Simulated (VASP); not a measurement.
# TbO (Pm-3m) in VASP: single point with r2SCAN+U

Aim: the single point of TbO with r2SCAN+U.

All numbers are computed with VASP 6.6.1; they aren't measurements. Logs are shortened: lines on timing, memory, paths and dates and some standing lists are left out, and cuts for length are marked.

**1. Starting point**

Symmetry: Pm-3m, No. 221, cubic system. The conventional cell has a = 2.784 Å, b = 2.784 Å, c = 2.784 Å, α = 90.00°, β = 90.00°, γ = 90.00°. Tb (site symmetry m-3m) is surrounded by 8 O at 2.41 Å. O (site symmetry m-3m) is surrounded by 8 Tb at 2.41 Å.

The cell comes from a database or a generator and needn't be the stable form of this composition.

**2. Single point, r2SCAN+U**

INCAR

```
SYSTEM = TbO
PREC = Accurate
ENCUT = 520
EDIFF = 1E-7
ISMEAR = 0
SIGMA = 0.05
LREAL = .False.
LASPH = .True.
NELM = 120
ALGO = Normal
ISIF = 2
LWAVE = .False.
LCHARG = .False.
LMAXMIX = 6
LDAU = .True.
LDAUTYPE = 2
LDAUL = 3 -1
LDAUU = 3 0
LDAUJ = 0 0
LDAUPRINT = 1
METAGGA = R2SCAN
LMIXTAU = .True.
```

KPOINTS

```
Automatic mesh
0
Gamma
  7 7 7
  0 0 0
```

POSCAR

```
TbO
1.0
    2.7838380500      0.0000000000      0.0000000000
    0.0000000000      2.7838380500      0.0000000000
    0.0000000000      0.0000000000      2.7838380500
Tb O
1 1
Direct
    0.0000000000      0.0000000000      0.0000000000
    0.5000000000      0.5000000000      0.5000000000
```

Potentials or basis: VASP PAW PBE potentials, release 64 (Tb, O).

Started as:

```
cat potpaw_PBE.64/Tb/POTCAR potpaw_PBE.64/O/POTCAR > POTCAR
mpirun -np 1 vasp_std > vasp.out
```

OUTCAR:

```text
SYSTEM = TbO
   PREC = Accurate
   ENCUT = 520
   EDIFF = 1E-7
   ISMEAR = 0
   LREAL = .False.
   LASPH = .True.
   NELM = 120
   ISIF = 2
   METAGGA = R2SCAN

 ion  position               nearest neighbor table
   1  0.000  0.000  0.000-   2 2.41   2 2.41   2 2.41   2 2.41   2 2.41   2 2.41   2 2.41   2 2.41

   2  0.500  0.500  0.500-   1 2.41   1 2.41   1 2.41   1 2.41   1 2.41   1 2.41   1 2.41   1 2.41

  LATTYP: Found a simple cubic cell.
 ALAT       =     2.7838380500

  Lattice vectors:

 A1 = (   2.7838380500,   0.0000000000,   0.0000000000)
 A2 = (   0.0000000000,   2.7838380500,   0.0000000000)
 A3 = (   0.0000000000,   0.0000000000,   2.7838380500)

Analysis of symmetry for initial positions (statically):
=====================================================================
 Subroutine PRICEL returns:
 Original cell was already a primitive cell.

 Routine SETGRP: Setting up the symmetry group for a
 simple cubic supercell.

 Subroutine GETGRP returns: Found 48 space group operations
 (whereof 48 operations were pure point group operations)
 out of a pool of 48 trial point group operations.

The static configuration has the point symmetry O_h .

Analysis of symmetry for dynamics (positions and initial velocities):
=====================================================================
 Subroutine PRICEL returns:
 Original cell was already a primitive cell.

 Routine SETGRP: Setting up the symmetry group for a
 simple cubic supercell.

 Subroutine GETGRP returns: Found 48 space group operations
 (whereof 48 operations were pure point group operations)
 out of a pool of 48 trial point group operations.

The dynamic configuration has the point symmetry O_h .

 Subroutine INISYM returns: Found 48 space group operations
 (whereof 48 operations are pure point group operations),
 and found     1 'primitive' translations

----------------------------------------------------------------------------------------

                                     Primitive cell

  volume of cell :      21.5741

  direct lattice vectors                    reciprocal lattice vectors
     2.783838050  0.000000000  0.000000000     0.359216299  0.000000000  0.000000000
     0.000000000  2.783838050  0.000000000     0.000000000  0.359216299  0.000000000
     0.000000000  0.000000000  2.783838050     0.000000000  0.000000000  0.359216299

  length of vectors
     2.783838050  2.783838050  2.783838050     0.359216299  0.359216299  0.359216299

  position of ions in fractional coordinates (direct lattice)
     0.000000000  0.000000000  0.000000000
     0.500000000  0.500000000  0.500000000

  ion indices of the primitive-cell ions
   primitive index   ion index
                 1           1
                 2           2

----------------------------------------------------------------------------------------

 KPOINTS: Automatic mesh

Automatic generation of k-mesh.
 Grid dimensions read from file:
 generate k-points for:    7    7    7

 Generating k-lattice:

  Cartesian coordinates                     Fractional coordinates (reciprocal lattice)
     0.051316614  0.000000000  0.000000000     0.142857143  0.000000000  0.000000000
[... 78 lines left out ...]
   LORBIT       =      0    0 simple, 1 ext, 2 COOP (PROOUT), +10 PAW based schemes
 LDA+U is selected, type is set to LDAUTYPE =  2
   angular momentum for each species LDAUL =     3   -1
   U (eV)           for each species LDAUU =   3.0  0.0
   J (eV)           for each species LDAUJ =   0.0  0.0
   METAGGA = R2SCAN    functional components
   LHFCALC =     F    Hartree Fock is set to
   AEXX    =    0.0000 exact exchange contribution
   IVDW    =     0    specifies the selected vdW correction
   LEPSILON=     F    determine dielectric tensor
   LRPA    =     F    only Hartree local field effects (RPA)
 non-spin polarized calculation
 Gauss-broadening in eV      SIGMA  =   0.05
  energy-cutoff  :      520.00
  volume of cell :       21.57
 maximum number of plane-waves:       589
 NGX is ok and might be reduce to    24
   NGX = 11   NGY = 11   NGZ = 11

atom =   1  type =  1  l = 3

 onsite density matrix

spin component  1

  0.5244 -0.0000 -0.0800  0.0000 -0.0000  0.0000  0.0000
 -0.0000  0.9920 -0.0000 -0.0000  0.0000 -0.0000 -0.0000
 -0.0800 -0.0000  0.5657  0.0000  0.0000 -0.0000  0.0000
  0.0000 -0.0000  0.0000  0.4624  0.0000 -0.0000  0.0000
 -0.0000  0.0000  0.0000  0.0000  0.5657  0.0000  0.0800
  0.0000 -0.0000 -0.0000 -0.0000  0.0000  0.6276 -0.0000
  0.0000 -0.0000  0.0000  0.0000  0.0800 -0.0000  0.5244

spin component  2

  0.5244 -0.0000 -0.0800  0.0000 -0.0000  0.0000  0.0000
 -0.0000  0.9920 -0.0000 -0.0000  0.0000 -0.0000 -0.0000
 -0.0800 -0.0000  0.5657  0.0000  0.0000 -0.0000  0.0000
  0.0000 -0.0000  0.0000  0.4624  0.0000 -0.0000  0.0000
 -0.0000  0.0000  0.0000  0.0000  0.5657  0.0000  0.0800
  0.0000 -0.0000 -0.0000 -0.0000  0.0000  0.6276 -0.0000
  0.0000 -0.0000  0.0000  0.0000  0.0800 -0.0000  0.5244

 occupancies and eigenvectors

  o =  0.4624  v =  0.0000 -0.0000  0.0000  1.0000 -0.0045  0.0000  0.0058  0.0000  0.0000  0.0000  0.0000  0.0000  0.0000  0.0000      0.0000  0.0000  0.0000  0.0000  0.0000  0.0000  0.0000  0.0000  0.0000  0.0000  0.0000  0.0000  0.0000  0.0000
  o =  0.4624  v =  0.0000  0.0000  0.0000  0.0000  0.0000  0.0000  0.0000  0.0000 -0.0000  0.0000  1.0000 -0.0045  0.0000  0.0058      0.0000  0.0000  0.0000  0.0000  0.0000  0.0000  0.0000  0.0000  0.0000  0.0000  0.0000  0.0000  0.0000  0.0000
  o =  0.4624  v =  0.0000  0.0000  0.0000  0.0000  0.0000  0.0000  0.0000 -0.7906  0.0000 -0.6124  0.0000 -0.0000  0.0000  0.0000      0.0000  0.0000  0.0000  0.0000  0.0000  0.0000  0.0000  0.0000  0.0000  0.0000  0.0000  0.0000  0.0000  0.0000
  o =  0.4624  v = -0.7906  0.0000 -0.6124  0.0000 -0.0000  0.0000  0.0000  0.0000  0.0000  0.0000  0.0000  0.0000  0.0000  0.0000      0.0000  0.0000  0.0000  0.0000  0.0000  0.0000  0.0000  0.0000  0.0000  0.0000  0.0000  0.0000  0.0000  0.0000
  o =  0.4624  v =  0.0000 -0.0000 -0.0000  0.0073  0.6124 -0.0000 -0.7905  0.0000  0.0000  0.0000  0.0000  0.0000  0.0000  0.0000      0.0000  0.0000  0.0000  0.0000  0.0000  0.0000  0.0000  0.0000  0.0000  0.0000  0.0000  0.0000  0.0000  0.0000
  o =  0.4624  v =  0.0000  0.0000  0.0000  0.0000  0.0000  0.0000  0.0000  0.0000 -0.0000 -0.0000  0.0073  0.6124 -0.0000 -0.7905      0.0000  0.0000  0.0000  0.0000  0.0000  0.0000  0.0000  0.0000  0.0000  0.0000  0.0000  0.0000  0.0000  0.0000
  o =  0.6276  v =  0.0000  0.0000  0.0000 -0.0000  0.0039  1.0000  0.0030  0.0000  0.0000  0.0000  0.0000  0.0000  0.0000  0.0000      0.0000  0.0000  0.0000  0.0000  0.0000  0.0000  0.0000  0.0000  0.0000  0.0000  0.0000  0.0000  0.0000  0.0000
  o =  0.6276  v =  0.0000  0.0000  0.0000  0.0000  0.0000  0.0000  0.0000  0.0000  0.0000  0.0000 -0.0000  0.0039  1.0000  0.0030      0.0000  0.0000  0.0000  0.0000  0.0000  0.0000  0.0000  0.0000  0.0000  0.0000  0.0000  0.0000  0.0000  0.0000
  o =  0.6276  v =  0.6124  0.0000 -0.7906  0.0000 -0.0000  0.0000  0.0000  0.0000  0.0000  0.0000  0.0000  0.0000  0.0000  0.0000      0.0000  0.0000  0.0000  0.0000  0.0000  0.0000  0.0000  0.0000  0.0000  0.0000  0.0000  0.0000  0.0000  0.0000
  o =  0.6276  v =  0.0000  0.0000 -0.0000  0.0000 -0.7906  0.0049 -0.6124  0.0000  0.0000  0.0000  0.0000  0.0000  0.0000  0.0000      0.0000  0.0000  0.0000  0.0000  0.0000  0.0000  0.0000  0.0000  0.0000  0.0000  0.0000  0.0000  0.0000  0.0000
  o =  0.6276  v =  0.0000  0.0000  0.0000  0.0000  0.0000  0.0000  0.0000  0.0000  0.0000 -0.0000  0.0000 -0.7906  0.0049 -0.6124      0.0000  0.0000  0.0000  0.0000  0.0000  0.0000  0.0000  0.0000  0.0000  0.0000  0.0000  0.0000  0.0000  0.0000
  o =  0.6276  v =  0.0000  0.0000  0.0000  0.0000  0.0000  0.0000  0.0000  0.6124  0.0000 -0.7906  0.0000 -0.0000  0.0000  0.0000      0.0000  0.0000  0.0000  0.0000  0.0000  0.0000  0.0000  0.0000  0.0000  0.0000  0.0000  0.0000  0.0000  0.0000
  o =  0.9920  v =  0.0000 -1.0000  0.0000 -0.0000 -0.0000  0.0000 -0.0000  0.0000  0.0000  0.0000  0.0000  0.0000  0.0000  0.0000      0.0000  0.0000  0.0000  0.0000  0.0000  0.0000  0.0000  0.0000  0.0000  0.0000  0.0000  0.0000  0.0000  0.0000
  o =  0.9920  v =  0.0000  0.0000  0.0000  0.0000  0.0000  0.0000  0.0000  0.0000 -1.0000  0.0000 -0.0000 -0.0000  0.0000 -0.0000      0.0000  0.0000  0.0000  0.0000  0.0000  0.0000  0.0000  0.0000  0.0000  0.0000  0.0000  0.0000  0.0000  0.0000

 number of electron      25.0000005 magnetization

 Free energy of the ion-electron system (eV)
  ---------------------------------------------------
  ext. energy  EPLUGINS =         0.00000000
  ---------------------------------------------------
  free energy    TOTEN  =       -36.93262495 eV

  energy without entropy =      -36.90312379  energy(sigma->0) =      -36.91787437

 E-fermi :   7.3636     XC(G=0): -14.5335

 val. band max:        7.3564288993   @ k =   0.4286   0.4286   0.2857
 cond. band min:       7.3664061615   @ k =   0.2857   0.2857   0.1429
 fundamental gap:      0.0099772622
 Fermi energy:         7.3636451144

 k-point     1 :       0.0000    0.0000    0.0000
  band No.  band energies     occupation
      1     -38.3624      2.00000
      2     -13.9893      2.00000
      3     -13.5025      2.00000
      4     -13.5025      2.00000
      5     -13.5025      2.00000
      6       3.4800      2.00000
[... 357 lines left out ...]
      3     -15.5080      2.00000
      4     -15.5080      2.00000
      5     -12.9318      2.00000
      6      -0.7819      2.00000
[... 8 lines left out ...]
     15       7.4739      0.00182
     16      14.2961      0.00000

------------------------ aborting loop because EDIFF is reached ----------------------------------------

  FORCE on cell =-STRESS in cart. coord.  units (eV):
  Direction    XX          YY          ZZ          XY          YZ          ZX
  --------------------------------------------------------------------------------------
  -------------------------------------------------------------------------------------
  Total        5.1878648      5.1878648      5.1878648     -0.0000000     -0.0000000      0.0000000
  in kB      385.2718967    385.2718967    385.2718967     -0.0000000     -0.0000000      0.0000000
  external PRESSURE =     385.2718967 kB  Pullay stress =       0.0000000 kB

 VOLUME and BASIS-vectors are now :
 -----------------------------------------------------------------------------
  energy-cutoff  :      520.00
  volume of cell :       21.57
      direct lattice vectors                 reciprocal lattice vectors
     2.783838050  0.000000000  0.000000000     0.359216299  0.000000000  0.000000000
     0.000000000  2.783838050  0.000000000     0.000000000  0.359216299  0.000000000
     0.000000000  0.000000000  2.783838050     0.000000000  0.000000000  0.359216299

 POSITION                                       TOTAL-FORCE (eV/Angst)
 -----------------------------------------------------------------------------------
      0.00000      0.00000      0.00000         0.000000      0.000000      0.000000
      1.39192      1.39192      1.39192         0.000000      0.000000      0.000000
 -----------------------------------------------------------------------------------
    total drift:                                0.000000      0.000000     -0.000000

  FREE ENERGIE OF THE ION-ELECTRON SYSTEM (eV)
  ---------------------------------------------------
  free  energy   TOTEN  =       -36.9326249451 eV

  energy  without entropy=      -36.9031237854  energy(sigma->0) =      -36.91787437
```

Wall time 72 s (1 thread of Intel Xeon 6975P-C (Granite Rapids), shared host); peak memory 0.16 GiB.

What came out:

```yaml
Free_energy: -36.9326 eV
Pressure: 38.5 GPa
Band_gap_on_the_k_mesh: none (metal or under the smearing width)
```

Eigenvalues of the final occupation matrices:
| site | spin | trace | eigenvalues |
| --- | --- | --- | --- |
| site 1 f | 1 | 4.26 | 0.46 0.46 0.46 0.63 0.63 0.63 0.99 |
| site 1 f | 2 | 4.26 | 0.46 0.46 0.46 0.63 0.63 0.63 0.99 |

Caveat: the pressure on the cell as given is tens of GPa; the PAW data sets were made with another functional, which shifts forces and pressure a little; an odd number of electrons without spin polarisation forces a metal; a magnetic or distorted state may lie lower; the run has no spin polarisation; U without spin polarisation on a metal has little footing. The run has no spin-orbit coupling, so splittings on Tb are missing.
